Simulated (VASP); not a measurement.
OSZICAR of a VASP run on SiOs (space group P2_13):

File OSZICAR:
```
       N       E                     dE             d eps       ncg     rms          rms(c)
DAV:   1     0.485892457802E+02    0.48589E+02   -0.15156E+04 13224   0.427E+02
DAV:   2    -0.241494151017E+03   -0.29008E+03   -0.22513E+03 14588   0.143E+02
DAV:   3    -0.257839562063E+03   -0.16345E+02   -0.15920E+02 16376   0.352E+01
DAV:   4    -0.257940610696E+03   -0.10105E+00   -0.10098E+00 15240   0.312E+00
DAV:   5    -0.257941270883E+03   -0.66019E-03   -0.66016E-03 15733   0.241E-01    0.373E+01
DAV:   6    -0.250435205135E+03    0.75061E+01   -0.90267E-01 19673   0.541E+00    0.154E+01
DAV:   7    -0.249122709806E+03    0.13125E+01   -0.71066E-01 14281   0.259E+00    0.629E+00
DAV:   8    -0.250096252230E+03   -0.97354E+00   -0.28524E-01 14253   0.209E+00    0.310E+00
DAV:   9    -0.250134474829E+03   -0.38223E-01   -0.56748E-02 14360   0.993E-01    0.333E-01
DAV:  10    -0.250124400612E+03    0.10074E-01   -0.21481E-02 14246   0.506E-01    0.716E-01
DAV:  11    -0.250158134535E+03   -0.33734E-01   -0.56711E-03 14456   0.294E-01    0.101E-01
DAV:  12    -0.250159978890E+03   -0.18444E-02   -0.15287E-03 14591   0.126E-01    0.519E-02
DAV:  13    -0.250160511249E+03   -0.53236E-03   -0.14368E-04 15264   0.353E-02    0.302E-02
DAV:  14    -0.250160465223E+03    0.46026E-04   -0.62100E-05 14316   0.307E-02    0.462E-02
DAV:  15    -0.250160615162E+03   -0.14994E-03   -0.20088E-05 14624   0.227E-02    0.564E-03
DAV:  16    -0.250160626423E+03   -0.11261E-04   -0.22723E-06 14784   0.531E-03    0.259E-03
DAV:  17    -0.250160626116E+03    0.30646E-06   -0.28107E-07 15784   0.158E-03    0.894E-04
DAV:  18    -0.250160627070E+03   -0.95357E-06   -0.15686E-07 14240   0.134E-03    0.691E-04
DAV:  19    -0.250160627023E+03    0.46688E-07   -0.15489E-08  8640   0.408E-04
   1 F= -.25016063E+03 E0= -.25016063E+03  d E =-.122881E-35
 imaginary and real dielectric function
```

Question: Which electronic solver shows in the log?

Answer: It is blocked Davidson (ALGO = Normal, or the opening steps of other solvers). The INCAR had ALGO = Normal.

Question: Can the final energy be trusted as converged?

Answer: Self-consistency was reached. It stopped with EDIFF = 1E-7, NELM = 100 (r2SCAN meta-GGA, plane waves, VASP's PBE PAW potentials (set 64)). That says nothing about the k-mesh: the dielectric response, which needs a denser mesh than the energy, may not be converged in it.

The structure comes from a computed database's SiOs entry (P2_13); how it stands against other phases isn't given here. It was relaxed first.
